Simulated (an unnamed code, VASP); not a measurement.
# BAs (honeycomb BAs 3 layers, AA') in two plane-wave programs, part 2 of 2

Wanted: the spread between two codes on one cell, functional and k mesh. Of the first pair: The structure shown is the start of the unnamed-code relaxation below; VASP solves that cell, so the two are compared at the walk's first step.

VASP 6.6.1 and the unnamed code.

So far: Starting point; the unnamed code: relaxation, PBE with D3(BJ); VASP: single point, PBE with D3(BJ), start cell, pair 1.

## Step 3: VASP: single point, PBE with D3(BJ), start cell, pair 1 (continued)

Level of this step: PBE with D3(BJ); plane waves and PAW (As, B) (VASP).

Numbers of over 12 decimals in the logs are rounded to 6 here.

OUTCAR, selected parts (step 3):

```text
ion  position               nearest neighbor table
   1  0.667  0.333  0.430-   4 1.96   4 1.96   4 1.96
   2  0.333  0.667  0.500-   5 1.96   5 1.96   5 1.96
   3  0.667  0.333  0.570-   6 1.96   6 1.96   6 1.96
   4  0.333  0.667  0.430-   1 1.96   1 1.96   1 1.96
   5  0.667  0.333  0.500-   2 1.96   2 1.96   2 1.96
   6  0.333  0.667  0.570-   3 1.96   3 1.96   3 1.96

  LATTYP: Found a hexagonal cell.
 ALAT       =     3.3900000000
 C/A-ratio  =    12.6843657817

 Subroutine GETGRP returns: Found 12 space group operations
 (whereof 12 operations were pure point group operations)

The static configuration has the point symmetry D_3h.

 Found     19 irreducible k-points:

   k-points           NKPTS =     19   k-points in BZ     NKDIM =     19   number of bands    NBANDS=     18

   dimension x,y,z NGX =    24 NGY =   24 NGZ =  288
   dimension x,y,z NGXF=    48 NGYF=   48 NGZF=  576

   ENCUT  =  420.0 eV  30.87 Ry    5.56 a.u.   5.66  5.66 71.85*2*pi/ulx,y,z

   NELECT =      24.0000    total number of electrons

 k-points in reciprocal lattice and weights: Automatic mesh
   0.00000000  0.00000000  0.00000000       0.007
   0.08333333 -0.00000000  0.00000000       0.042
   0.16666667  0.00000000  0.00000000       0.042
   0.25000000  0.00000000  0.00000000       0.042
   0.33333333 -0.00000000  0.00000000       0.042
   0.41666667 -0.00000000  0.00000000       0.042
   0.50000000  0.00000000  0.00000000       0.021
   0.08333333  0.08333333  0.00000000       0.042
   0.16666667  0.08333333  0.00000000       0.083
[...]
0.33333333  0.25000000  0.00000000       0.083
   0.33333333  0.33333333  0.00000000       0.014

 dipolmoment           0.000000      0.000000     -0.000000 electrons x Angstroem

 average (electrostatic) potential at core
       1 -57.6292       2 -57.6745       3 -57.6292       4 -36.1654       5 -36.2585
       6 -36.1654

 E-fermi :  -2.4592

 k-point     1 :       0.0000    0.0000    0.0000
  band No.  band energies     occupation
    ...
      8      -4.6141      2.00000
      9      -4.6141      2.00000
     10      -4.5321      2.00000
     11      -4.3825      2.00000
     12      -4.3825      2.00000
     13      -0.4400      0.00000
     14       0.2858      0.00000
     15       1.1532      0.00000
     16       1.2154      0.00000
     17       1.2154      0.00000
    ...

 k-point     2 :       0.0833   -0.0000    0.0000
  band No.  band energies     occupation
    ...
      8      -5.1623      2.00000
      9      -4.9756      2.00000
     10      -4.8240      2.00000
     11      -4.5853      2.00000
     12      -4.4234      2.00000
     13      -0.0930      0.00000
     14       0.4966      0.00000
     15       0.9930      0.00000
     16       1.2998      0.00000
     17       1.5646      0.00000
    ...

 k-point     3 :       0.1667    0.0000    0.0000
  band No.  band energies     occupation
    ...
      8      -6.2406      2.00000
      9      -5.6612      2.00000
     10      -5.3102      2.00000
     11      -5.0583      2.00000
     12      -4.1164      2.00000
     13      -0.2132      0.00000
     14       0.2939      0.00000
     15       0.9457      0.00000
     16       1.4012      0.00000
     17       1.6414      0.00000
    ...

 Edisp (eV)   -1.44138

  Total      -0.23381    -0.23381     2.94055    -0.00000     0.00000    -0.00000
  in kB      -0.87534    -0.87534    11.00883    -0.00000     0.00000    -0.00000
  external pressure =        3.09 kB  Pullay stress =        0.00 kB

  energy-cutoff  :      420.00
  volume of cell :      427.96
      direct lattice vectors                 reciprocal lattice vectors
     3.390000000  0.000000000  0.000000000     0.294985251  0.170309821  0.000000000
    -1.695000000  2.935826000  0.000000000     0.000000000  0.340619642  0.000000000
     0.000000000  0.000000000 43.000000000     0.000000000  0.000000000  0.023255814

 POSITION                                       TOTAL-FORCE (eV/Angst)
 -----------------------------------------------------------------------------------
      1.69500      0.97861     18.50000         0.000000      0.000000     -0.451501
      0.00000      1.95722     21.50000         0.000000      0.000000      0.000000
      1.69500      0.97861     24.50000        -0.000000     -0.000000      0.451501
      0.00000      1.95722     18.50000         0.000000     -0.000000     -0.041677
      1.69500      0.97861     21.50000        -0.000000     -0.000000      0.000000
      0.00000      1.95722     24.50000         0.000000      0.000000      0.041677
 -----------------------------------------------------------------------------------
    total drift:                                0.000001     -0.000214     -0.000000

  FREE ENERGIE OF THE ION-ELECTRON SYSTEM (eV)
  ---------------------------------------------------
  free  energy   TOTEN  =       -32.6005971708 eV

  energy  without entropy=      -32.5983821306  energy(sigma->0) =      -32.59948965

 vacuum level on the upper side and lower side of the slab         2.091         2.091

 total charge
# of ion       s       p       d       tot
------------------------------------------
    1        1.169   1.697   0.077   2.942
    2        1.170   1.698   0.083   2.951
    3        1.169   1.697   0.077   2.942
    4        0.682   1.151   0.000   1.833
    5        0.685   1.151   0.000   1.835
    6        0.682   1.151   0.000   1.833
--------------------------------------------------
tot          5.557   8.543   0.236  14.336

[... 3 further parts left out ...]
```

## Step 4: Side by side

Known differences besides the potentials themselves: the unnamed code cuts the interaction across the vacuum, VASP repeats the sheet with a dipole correction (LDIPOL); the data sets hold 54 valence electrons in the unnamed code (on its PAW soft_1 files) and 24 in VASP. Total energies have different zeros and are not compared.

Forces (eV/Å; atoms numbered as in POSCAR):

| atom | unnamed code x, y, z | VASP x, y, z |
| --- | --- | --- |
| As1 | 0.000, 0.000, -0.451 | 0.000, 0.000, -0.452 |
| As2 | 0.000, 0.000, 0.000 | 0.000, 0.000, 0.000 |
| As3 | 0.000, 0.000, 0.451 | 0.000, 0.000, 0.452 |
| B4 | 0.000, 0.000, -0.039 | 0.000, 0.000, -0.042 |
| B5 | 0.000, 0.000, 0.000 | 0.000, 0.000, 0.000 |
| B6 | 0.000, 0.000, 0.039 | 0.000, 0.000, 0.042 |

The forces differ by 1.0 meV/Å r.m.s., which is 0.7 % of the r.m.s. force of 0.151 eV/Å (both taken over all components). Where the cell holds vacuum, a pressure given here is an average over it and none of the material.

## Step 5: unnamed code: relaxation, PBE with D3(BJ)

This run makes the geometry at which the two programs are then compared.

The structure compared here is the end of the unnamed-code relaxation.

This is the run of step 2 again, met here at its other cell.

## Step 6: VASP: single point, PBE with D3(BJ), relaxed cell, pair 2

The same cell, functional, mesh and smearing now go to VASP, with its own data sets.

The input, INCAR:

```
SYSTEM = BAs
PREC = Accurate
ENCUT = 420
EDIFF = 1E-06
NELM = 120
ISMEAR = -1
SIGMA = 0.05
LREAL = .FALSE.
ALGO = Normal
GGA = PE
IVDW = 12
NBANDS = 18
LORBIT = 11
LWAVE = .FALSE.
LCHARG = .FALSE.
ISIF = 2
LDIPOL = .TRUE.
IDIPOL = 3
DIPOL = 0.5 0.5 0.5
LVHAR = .TRUE.
LASPH = .TRUE.
GGA_COMPAT = .FALSE.
EFERMI = MIDGAP
NELMDL = -8
KPAR = 2
```

The input, POSCAR:

```
BAs
1.0
    3.3706109411      0.0000000000      0.0000000000
   -1.6853054705      2.9190347012      0.0000000000
    0.0000000000      0.0000000000     43.0000000000
As B
3 3
Direct
    0.6666666667      0.3333333333      0.4071078931
    0.3333333334      0.6666666666      0.5000000000
    0.6666666667      0.3333333333      0.5928921069
    0.3333333334      0.6666666666      0.4069486673
    0.6666666667      0.3333333333      0.5000000000
    0.3333333334      0.6666666666      0.5930513327
```

The input, KPOINTS:

```
Automatic mesh
0
Gamma
12 12 1
0 0 0
```

Potentials, in the order of the species: As and B (PBE family, release 64).

Command:

```
mpirun -np 2 vasp_std
```

Log:

```text
[... set-up lines as in an earlier step ...]
 entering main loop
       N       E                     dE             d eps       ncg     rms          rms(c)
DAV:   1     0.164479109469E+03    0.16448E+03   -0.67507E+03   684   0.777E+02
DAV:   2    -0.134134864636E+02   -0.17789E+03   -0.16781E+03  1000   0.161E+02
DAV:   3    -0.334110549363E+02   -0.19998E+02   -0.19688E+02   818   0.691E+01
DAV:   4    -0.339190553187E+02   -0.50800E+00   -0.50713E+00  1018   0.126E+01
[...]
DAV:  23    -0.318460095411E+02   -0.56137E-05   -0.93113E-08   586   0.123E-03    0.230E-04
DAV:  24    -0.318460121276E+02   -0.25865E-05   -0.58620E-08   536   0.858E-04    0.344E-04
DAV:  25    -0.318460128331E+02   -0.70559E-06   -0.71804E-09   518   0.353E-04
   1 F= -.32992880E+02 E0= -.32992844E+02  d E =-.722781E-04
```

From OUTCAR (step 6):

```text
 Edisp (eV)   -1.14687

  Total       0.59508     0.59508    -0.00634     0.00000    -0.00000     0.00000
  in kB       2.25355     2.25355    -0.02402     0.00000    -0.00000     0.00000
  external pressure =        1.49 kB  Pullay stress =        0.00 kB

 POSITION                                       TOTAL-FORCE (eV/Angst)
 -----------------------------------------------------------------------------------
      1.68531      0.97301     17.50564         0.000000     -0.000000     -0.000203
      0.00000      1.94602     21.50000         0.000000     -0.000000     -0.000000
      1.68531      0.97301     25.49436         0.000000     -0.000000      0.000203
      0.00000      1.94602     17.49879        -0.000000      0.000000     -0.001135
      1.68531      0.97301     21.50000         0.000000      0.000000     -0.000000
      0.00000      1.94602     25.50121        -0.000000     -0.000000      0.001135
 -----------------------------------------------------------------------------------
    total drift:                                0.000000     -0.000000      0.000000

  FREE ENERGIE OF THE ION-ELECTRON SYSTEM (eV)
  ---------------------------------------------------
  free  energy   TOTEN  =       -32.9928802691 eV

  energy  without entropy=      -32.9928079910  energy(sigma->0) =      -32.99284413

[... 1 part as in an earlier step ...]

[... 2 further parts left out ...]
[key lines of the parts left out:]
E-fermi :  -2.5013
```

## Step 7: Side by side

What differs besides the data sets and the points named for the pairs above, as far as they apply: the data sets hold 54 valence electrons in the unnamed code (on its PAW soft_1 files) and 24 in VASP. Total energies have different zeros and are not compared.

Compared:

| quantity | unnamed code | VASP | difference |
| --- | --- | --- | --- |
| gap on the k mesh (eV) | 0.724 | 0.714 | +0.010 |

A gap on the mesh is an upper bound, since the band edges may lie between its points. Where the cell holds vacuum, a pressure given here is an average over it and none of the material.

## Step 8: Outcome

- r.m.s. force difference (single point, PBE with D3(BJ), start cell, pair 1): 0.99 meV/Å
- difference in gap on the k mesh (single point, PBE with D3(BJ), relaxed cell, pair 2): 0.0098 eV

**Reading.** The difference in gap on the k mesh is 0.0098 eV (single point, PBE with D3(BJ), relaxed cell, pair 2), within the 0.08 eV picked in this series as the mark of a large difference. The data sets hold unlike numbers of valence electrons (54 in the unnamed code and 24 in VASP), so part of the differences may come from the potentials. How closely two codes agree says nothing of how well the functional describes the real material.

[Lines on the potential files, build, host, timing and source positions are cut from VASP's logs without a mark.]

[Logs are printed without paths, hosts, clocks, repeated set-up lines and the standing remarks that a program may print on its own settings, such as how far it seeks lower states.]

[Hosts, paths, dates, database ids (printed as entryN), source tags and the programs' standing remarks are cut or masked in the printed files.]

[VASP runs that did not converge can be left out without a line of their own.]
